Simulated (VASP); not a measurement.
OSZICAR of a VASP run on GaGe₄₃H₁₆:

### OSZICAR
```
       N       E                     dE             d eps       ncg     rms          rms(c)
DAV:   1    -0.244598945933E+03   -0.24460E+03   -0.11187E-03  3680   0.137E-01    0.269E-02
DAV:   2    -0.244599107280E+03   -0.16135E-03   -0.51050E-03  3905   0.299E-01    0.408E-02
DAV:   3    -0.244598663251E+03    0.44403E-03   -0.14727E-03  3608   0.164E-01    0.320E-03
DAV:   4    -0.244598664517E+03   -0.12656E-05   -0.20782E-05  3081   0.792E-03    0.210E-03
DAV:   5    -0.244598664332E+03    0.18415E-06   -0.18992E-06  2232   0.294E-03
   1 F= -.24459866E+03 E0= -.24459563E+03  d E =-.606688E-02  mag=     1.0000
```

### Question
Which electronic solver shows in the log?

### Answer
It is blocked Davidson (ALGO = Normal, or the opening steps of other solvers). The INCAR had ALGO = Normal.

### Question
How was spin treated?

### Answer
Collinear spin (ISPIN = 2): the summary line carries one mag value, 1.00 μB in the cell.

### Question
Can the final energy be trusted as converged?

### Answer
Self-consistency was reached. It stopped with EDIFF = 1E-6, NELM = 100 (PBE GGA, plane waves, VASP's PBE PAW potentials (set 64)). This was a single-point run with the atoms held fixed, so it doesn't show whether the geometry is relaxed.

The cell is a thin slab with vacuum, built from Ge (diamond). The total moment is imposed (NUPDOWN), so this need not be the lowest spin state.
